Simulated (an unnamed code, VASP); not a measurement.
**TiCl2 (2H-TiCl2, 2 layers, AA) in two plane-wave programs**

Wanted: the spread between two codes on one cell, functional and k mesh. Of the first pair: The structure shown is the start of the unnamed-code relaxation below; VASP solves that cell, so the two are compared at the walk's first step.

Main program and level: unnamed code; plane waves, with VASP 6.6.1 beside it; PBE with D3(BJ).

### 1. The structure

The cell holds 6 atoms: 4 Cl and 2 Ti. Its edges and angles: a = 3.377 Å, b = 3.377 Å, c = 50.437 Å, α = 90.0°, β = 90.0°, γ = 120.0°. Vacuum lies along c.

### 2. The unnamed code: relaxation, PBE with D3(BJ)

The unnamed code runs on its default PAW (the set named soft_2) files.

The two programs are compared at the cell with which this relaxation starts, whose forces are those of its first step.

input.yaml

```yaml
crystal:
  lattice:
    - [3.37656, 0.0, 0.0]
    - [-1.68828, 2.9241867374, 0.0]
    - [0.0, 0.0, 50.4371249044]
  atoms:
    - { symbol: Cl, position: [0.3333333333, 0.6666666667, 0.4034726412] }
    - { symbol: Ti, position: [0.0, 0.0, 0.4363706549] }
    - { symbol: Cl, position: [0.3333333333, 0.6666666667, 0.4692686686] }
    - { symbol: Cl, position: [0.3333333333, 0.6666666667, 0.5307313314] }
    - { symbol: Ti, position: [0.0, 0.0, 0.5636293451] }
    - { symbol: Cl, position: [0.3333333333, 0.6666666667, 0.5965273588] }
  periodic: [true, true, false]
kpoints:
  mp_grid: { grid: [9, 9, 1] }
hamiltonian:
  xc: pbe
  dispersion: d3bj
scf:
  occupations: { method: fermi_dirac, width: 0.05 }
  convergence: { dr2_threshold: 1.0e-09 }
relax:
  f_tol: 0.015
  max_steps: 90
  cell: {}
output:
  write_potential: true
  write_density: true
  volumetric_format: npy
```

On the command line:

```console
dft run input.yaml --threads 4 --pin off --max-ram 6144MiB --backend cpu --events-out ev --progress --plain --runs-dir out
```

Numbers of over 12 decimals in the logs are rounded to 6 here.

What it wrote:

```text
Warning: relax.cell: scf.convergence.dr2_threshold = 1e-9 eV is looser than the 1.54022252814e-10 eV advised for a relaxation that steers and ends on the stress (1e-10 eV for each atom of the cell: 6, times the square of relax.cell.stress_2d_tol = 0.05 N/m over 19.7 Å (the atoms' height at the walk's start and 5 Å past either face), 2.533e-2 GPa, over a crystal's default 0.05). What an SCF threshold leaves in a stress goes as its square root, and in the free energy as the threshold itself, and one threshold admits the most on a small cell: [figures from the program's tests cut] Set scf.convergence.dr2_threshold to 1.54022252814e-10 eV or tighter. [rest of the remark cut]
Engine: dft, aarch64-unknown-linux-gnu
Pseudopotentials: kind: paw
Pseudopotential: Cl, paw, valence charge 7, recommended cutoff 420 eV (normal), Cl.paw
Pseudopotential: Ti, paw, valence charge 12, recommended cutoff 420 eV (normal), Ti.paw
Functional definition: PBE
  parameter kappa = 0.804
  parameter beta = 0.066725
  exchange = pbe_x(kappa = kappa, mu = beta*pi^2/3)
  correlation = pbe_c(beta = beta)
Crystal: 6 atoms, lattice volume = 498.001 Å³
Basis set: ecut = 420 eV, 9793 PW (Γ), exchange–correlation on 48×48×720 points (8 copies of the dense FFT grid, shifted against one another)
Bands: 32, of which v1, the nominal top of the filled ones, is band 26 counted from 1 (25 counted from 0)
Symmetry: 12 space group operations
Space group: P-6m2 (ITA 187), of the structure as read, at distance tolerance 7.9e-5 Å
k-points: 12 of 81 (time reversal used)
Non-local potential: Cl, projectors of the file, l = 0: 2, l = 1: 2, l = 2: 2
Non-local potential: Ti, projectors of the file, l = 0: 3, l = 1: 2, l = 2: 3, l = 3: 1
PAW form: soft (Blöchl's): semilocal exchange-correlation on the pseudo side does not see the compensation charge
PAW one-centre angular grid: Cl, 110 points (default); XC on 64 Gauss nodes
PAW one-centre angular grid: Ti, 590 points (default); XC on 64 Gauss nodes
Initial density: superposition of atomic densities (neutral atoms: chi_scale 0, normalization atom), corrected by the library's trained network
Initial wavefunctions: pseudopotential atomic-orbital guess
Functional: x = pbe(κ = 0.804, μ = 0.219515), c = pbe(β = 0.066725)
SCF iter   1: F=—  HF=-9327.608790 eV  |F-HF|=—  |Δ(HF+E_count)|=         —  Δρ=2.16e-3  dr2=2.46e-2  ethr=1.77e-3  ⟨swp⟩=12.7  Hψ=2417  notcnv=0
preconditioner: auto → Resta (q_TF=auto, 1.872 Å⁻¹)  ε∞=2.4  [insulator: Δε(μ)=0.704 eV  Ē_g=8.384 eV  σ=0.050 eV  W_gap=1.00  n_scr=30 (ndim 8)  ℏωp=10.0 eV  f_vac=0.737  D(μ)=0.01/eV (n_scr^D=0)  ε∞_Penn≈2.4  vacuum switching on, ρ_ref=5.1e-3 e/Å³]
SCF iter   2: F=—  HF=-9327.611943 eV  |F-HF|=—  |Δ(HF+E_count)|=   3.15e-3  Δρ=1.22e-3  dr2=5.10e-3  ethr=4.73e-5  ⟨swp⟩=3.0  Hψ=1009  notcnv=0
SCF iter   3: F=—  HF=-9327.613757 eV  |F-HF|=—  |Δ(HF+E_count)|=   1.81e-3  Δρ=6.85e-4  dr2=3.04e-3  ethr=9.81e-6  ⟨swp⟩=2.7  Hψ=855  notcnv=0
SCF iter   4: F=—  HF=-9327.613971 eV  |F-HF|=—  |Δ(HF+E_count)|=   2.14e-4  Δρ=1.91e-4  dr2=1.19e-4  ethr=5.85e-6  ⟨swp⟩=2.7  Hψ=624  notcnv=0
SCF iter   5: F=—  HF=-9327.614095 eV  |F-HF|=—  |Δ(HF+E_count)|=   1.24e-4  Δρ=3.83e-5  dr2=6.16e-6  ethr=2.28e-7  ⟨swp⟩=3.1  Hψ=812  notcnv=0
SCF iter   6: F=—  HF=-9327.614039 eV  |F-HF|=—  |Δ(HF+E_count)|=   5.55e-5  Δρ=1.38e-5  dr2=1.94e-6  ethr=1.18e-8  ⟨swp⟩=3.2  Hψ=819  notcnv=0
SCF iter   7: F=—  HF=-9327.613925 eV  |F-HF|=—  |Δ(HF+E_count)|=   1.15e-4  Δρ=6.24e-6  dr2=4.34e-7  ethr=3.73e-9  ⟨swp⟩=2.9  Hψ=700  notcnv=0
SCF iter   8: F=—  HF=-9327.613925 eV  |F-HF|=—  |Δ(HF+E_count)|=   1.51e-7  Δρ=2.09e-6  dr2=3.01e-8  ethr=8.35e-10  ⟨swp⟩=2.3  Hψ=577  notcnv=0
SCF iter   9: F=-9327.613925 eV  HF=-9327.613925 eV  |F-HF|=2.98e-9  |Δ(HF+E_count)|=   3.74e-8  Δρ=4.23e-7  dr2=6.98e-10  ethr=1.92e-12  ⟨swp⟩=10.1  Hψ=3412  notcnv=0
SCF 1 converged in 9 iterations: F = -9327.613925 eV  dr2 = 6.98e-10
  greatest PAW one-centre occupation: 0.999 electrons in one spin orbital (limit 2), on the Ti atom at site 4 (counted from 0), in its partial waves of l = 0
relax step   1: F+E_penalty+E_count = -9327.61392471 eV  Δ(F+E_penalty+E_count) = +0.000e0 eV  max|allowed force component| = 1.267e0 eV/Å  Δτ_max = 0.0000 Å  P = -10.193 N/m  Ω = 498.001 Å³  fix = [c, alpha, beta]  reactions: c +0.000 N/m  (9 SCF iters, accepted)
[...]
relax step   4: F+E_penalty+E_count = -9328.09836679 eV  Δ(F+E_penalty+E_count) = -5.938e-3 eV  max|allowed force component| = 5.747e-3 eV/Å  Δτ_max = 0.0328 Å  P = +0.192 N/m  Ω = 456.525 Å³  energy of the carried Pulay correction = +4.060e-4 eV  fix = [c, alpha, beta]  reactions: c +0.000 N/m  (9 SCF iters, accepted)
[...]
relax step   5: F+E_penalty+E_count = -9328.09846648 eV  Δ(F+E_penalty+E_count) = -9.969e-5 eV  max|allowed force component| = 2.330e-3 eV/Å  Δτ_max = 0.0038 Å  P = +0.019 N/m  Ω = 457.238 Å³  energy of the carried Pulay correction = +3.987e-4 eV  fix = [c, alpha, beta]  reactions: c +0.000 N/m  (7 SCF iters, accepted)
[...]
relax step   6: F+E_penalty+E_count = -9328.09784742 eV  Δ(F+E_penalty+E_count) = +6.191e-4 eV  max|allowed force component| = 2.534e-3 eV/Å  Δτ_max = 0.0000 Å  P = +0.029 N/m  Ω = 457.238 Å³  fix = [c, alpha, beta]  reactions: c +0.000 N/m  stress off target by 2.85e-2 N/m on what of the cell is left free  SCF on the basis re-selected at this cell (its energy is not comparable with the rows above)  (5 SCF iters)
basis re-selected at this cell: Δ(F+E_penalty+E_count) = +6.191e-4 eV, ΔP = +0.010 N/m vs the last step (what re-selecting the basis moved, of the pressure what is left beyond the Pulay correction that the steps carried, after the strain that the cell walked since its last selection, with what the two solves' SCF thresholds leave and, on support functions, any second-order correction that the steps lacked; it is no m [...]
SCF converged after 5 iterations
Free energy (F): -9328.097847 eV
Harris-Foulkes:  -9328.097847 eV  (|F-HF|=2.33e-10)
Internal energy: -9328.097816 eV  (E = F + TS)
E sigma→0 (E₀):  -9328.097832 eV
Entropy (-TS):   -0.000031 eV (-0.005 meV/atom)
Fermi energy:    -3.801042 eV
--- Per-component energies (eV) ---
  E_band       = -1123.937171
  E_kinetic    = 1195.538571
  E_local      = -233616.692955  (includes V_loc(G=0)·N_el)
  E_nonlocal   = 131.577390
  E_hartree    = 116115.466756
  E_xc         = -625.934630
  E_vxc        = -735.660199  (∫ρ·V_xc dr)
  E_paw        = -4732.846298  (= ΣΔE_a)
  E_vpaw       = -329.632961  (= ΣTr[D̂ρ^β])
  E_aug_tail   = 0.000594  (compensation charges beyond the density's cutoff)
  E_ewald      = 112206.454278
  E_disp       = -1.661523  (pairwise vdW)
  E_smearing   = -0.000031  (= −TS)
  E_closure    = -0.000000  (closes the sum)
  Σ components = -9328.097847   (vs F -9328.097847, Δ=0.00e0)
--- Forces (eV/Å), atoms counted from 1 ---
  atom   1  Cl     0.00000000    -0.00000000    -0.00253370
  atom   2  Ti     0.00000000     0.00000000     0.00054049
  atom   3  Cl    -0.00000000    -0.00000000     0.00065617
  atom   4  Cl    -0.00000000    -0.00000000    -0.00065617
  atom   5  Ti     0.00000000     0.00000000    -0.00054049
  atom   6  Cl     0.00000000    -0.00000000     0.00253370
  max |Σ_I F_I| component: 2.78e-17 eV/Å
--- 2D stress c σ (N/m, compression-positive) ---
        0.028542       0.000000       0.000000
        0.000000       0.028542       0.000000
        0.000000       0.000000       0.000000
  P = ½ c Tr σ = 0.0285 N/m
--- Band table (eV; the first three rows and the last of 12) ---
  k-point 0: bands = [... 22 lower, -7.8738, -7.8738, -4.5528, -4.3514, -3.1801, -3.1801, -3.1608, -3.1608, ... 2 higher]
  k-point 1: bands = [... 22 lower, -8.0618, -8.0410, -4.5741, -4.4368, -3.2808, -3.1850, -3.1362, -3.1174, ... 2 higher]
  k-point 2: bands = [... 22 lower, -8.3408, -8.3225, -4.7764, -4.7243, -3.2269, -3.0596, -2.9597, -2.9438, ... 2 higher]
  k-point 11: bands = [... 22 lower, -9.0074, -8.6804, -4.2159, -4.1982, -2.9105, -2.9096, -2.4597, -2.3253, ... 2 higher]
  the weakly bound empty levels are not read free of the cell's end (no_gap_told)
--- Relaxed structure (5 steps of the walk, 5 accepted, 1 SCFs on fresh bases) ---
  F+E_penalty+E_count = -9328.09784742 eV   max|allowed force component| = 2.534e-3 eV/Å   (the final SCF, on the basis selected at the relaxed cell)
  cell:  # Å, volume = 457.2384 Å³
    - [3.235422, 0.0, 0.0]
    - [-1.617711, 2.801957, 0.0]
    - [0.0, 0.0, 50.4371249044]
  atoms:
    - { symbol: Cl, position: [0.333333, 0.666667, 0.402642] }
    - { symbol: Ti, position: [0, -2.8783559898885975e-17, 0.434095] }
    - { symbol: Cl, position: [0.333333, 0.666667, 0.465478] }
    - { symbol: Cl, position: [0.333333, 0.666667, 0.534522] }
    - { symbol: Ti, position: [0, -2.8783559898885975e-17, 0.565905] }
    - { symbol: Cl, position: [0.333333, 0.666667, 0.597358] }
```

Wall time 29 s (4 threads of Arm Neoverse V2, shared host); peak memory 0.84 GiB.

The column dr2 measures how far the density is from self-consistency, as an energy; F and HF (Harris–Foulkes) agree once it is small.

### 3. VASP: single point, PBE with D3(BJ), start cell, pair 1

The same cell, functional, mesh and smearing now go to VASP, with its own data sets.

Lines of VASP's logs that name or quote its potential files are left out.

INCAR

```
SYSTEM = TiCl2
PREC = Accurate
ENCUT = 400
EDIFF = 1E-06
NELM = 120
ISMEAR = -1
SIGMA = 0.05
LREAL = .FALSE.
ALGO = Normal
GGA = PE
IVDW = 12
NBANDS = 32
LASPH = .TRUE.
LORBIT = 11
LWAVE = .FALSE.
LCHARG = .FALSE.
ISIF = 2
LDIPOL = .TRUE.
IDIPOL = 3
DIPOL = 0.5 0.5 0.5
LVHAR = .TRUE.
GGA_COMPAT = .FALSE.
EFERMI = MIDGAP
NELMDL = -8
KPAR = 2
```

POSCAR

```
TiCl2
1.0
    3.3765600000      0.0000000000      0.0000000000
   -1.6882800000      2.9241870000      0.0000000000
    0.0000000000      0.0000000000     50.4371250000
Cl Ti
4 2
Direct
    0.3333333333      0.6666666667      0.4034726404
    0.3333333333      0.6666666667      0.4692686588
    0.3333333333      0.6666666667      0.5307313214
    0.3333333333      0.6666666667      0.5965273596
    0.0000000000      0.0000000000      0.4363706496
    0.0000000000      0.0000000000      0.5636293504
```

KPOINTS

```
Automatic mesh
0
Gamma
9 9 1
0 0 0
```

The projector-augmented-wave data sets are Cl and Ti_sv (PBE family, release 64).

On the command line:

```console
mpirun -np 2 vasp_std
```

What it wrote:

```text
[banner, memory and clock lines left out]
running    2 mpi-ranks, on    1 nodes
 distrk:  each k-point on    1 cores,    2 groups
 distr:  one band on    1 cores,    1 groups

 POSCAR found type information on POSCAR ClTi
 POSCAR found :  2 types and       6 ions
 LDA part: xc-table for (Slater+PW92), standard interpolation
|                                                                             |
|           W    W    AA    RRRRR   N    N  II  N    N   GGGG   !!!           |
|           W    W   A  A   R    R  NN   N  II  NN   N  G    G  !!!           |
|           W    W  A    A  R    R  N N  N  II  N N  N  G       !!!           |
|           W WW W  AAAAAA  RRRRR   N  N N  II  N  N N  G  GGG   !            |
|           WW  WW  A    A  R   R   N   NN  II  N   NN  G    G                |
|           W    W  A    A  R    R  N    N  II  N    N   GGGG   !!!           |
|                                                                             |
|     One of the lattice vectors is very long (>50 A), but AMIN is rather     |
|     large. This can spoil convergence since charge sloshing might occur     |
|     along the long lattice vector. If problems with convergence are         |
|     observed, try to decrease AMIN to a smaller value (e.g. 0.01).          |
|     Note: This warning only applies if the self-consistency cycle is        |
|     used.                                                                   |
|                                                                             |

 POSCAR, INCAR and KPOINTS ok, starting setup
 FFT: planning ... GRIDC
 FFT: planning ... GRID_SOFT
 FFT: planning ... GRID
 WAVECAR not read
 entering main loop
       N       E                     dE             d eps       ncg     rms          rms(c)
DAV:   1     0.497165813034E+03    0.49717E+03   -0.20618E+04   968   0.106E+03
DAV:   2     0.499227800185E+02   -0.44724E+03   -0.44029E+03  1056   0.308E+02
DAV:   3    -0.288149309191E+02   -0.78738E+02   -0.78295E+02  1136   0.125E+02
DAV:   4    -0.344571426881E+02   -0.56422E+01   -0.56377E+01  1104   0.350E+01
DAV:   5    -0.350647072678E+02   -0.60756E+00   -0.60753E+00  1152   0.694E+00
DAV:   6    -0.350730183051E+02   -0.83110E-02   -0.83108E-02  1096   0.126E+00
DAV:   7    -0.350732822689E+02   -0.26396E-03   -0.26396E-03  1168   0.200E-01
DAV:   8    -0.350732920346E+02   -0.97657E-05   -0.97656E-05  1104   0.346E-02    0.145E+01
DAV:   9    -0.319167007451E+02    0.31566E+01   -0.22054E+01  1096   0.328E+01    0.591E+00
DAV:  10    -0.317629894475E+02    0.15371E+00   -0.25378E+00  1024   0.116E+01    0.325E+00
DAV:  11    -0.317401577832E+02    0.22832E-01   -0.39383E-01  1080   0.385E+00    0.116E+00
DAV:  12    -0.317383643135E+02    0.17935E-02   -0.31023E-02  1064   0.129E+00    0.640E-01
DAV:  13    -0.317364420104E+02    0.19223E-02   -0.93010E-03  1104   0.650E-01    0.176E-01
DAV:  14    -0.317363526859E+02    0.89325E-04   -0.67178E-04   960   0.146E-01    0.430E-02
[...]
DAV:  21    -0.317367130462E+02   -0.36047E-04   -0.15501E-06   704   0.657E-03    0.207E-03
DAV:  22    -0.317367421485E+02   -0.29102E-04   -0.54289E-07   648   0.356E-03    0.214E-03
DAV:  23    -0.317367617614E+02   -0.19613E-04   -0.11808E-06   672   0.325E-03    0.187E-03
DAV:  24    -0.317367702434E+02   -0.84819E-05   -0.26234E-07   624   0.249E-03    0.805E-04
DAV:  25    -0.317367794271E+02   -0.91837E-05   -0.38713E-07   616   0.180E-03    0.940E-04
DAV:  26    -0.317367807913E+02   -0.13642E-05   -0.44952E-08   592   0.938E-04    0.340E-04
DAV:  27    -0.317367827580E+02   -0.19667E-05   -0.73547E-08   584   0.844E-04    0.320E-04
DAV:  28    -0.317367832345E+02   -0.47647E-06   -0.14015E-08   552   0.598E-04
   1 F= -.33270920E+02 E0= -.33270844E+02  d E =-.151998E-03
```

(Continued in part 2 of 2.)

[Lines on the potential files, build, host, timing and source positions are cut from VASP's logs without a mark.]

[Logs are printed without paths, hosts, clocks, repeated set-up lines and the standing remarks that a program may print on its own settings, such as how far it seeks lower states.]

[Hosts, paths, dates, database ids (printed as entryN), source tags and the programs' standing remarks are cut or masked in the printed files.]

[VASP runs that did not converge can be left out without a line of their own.]
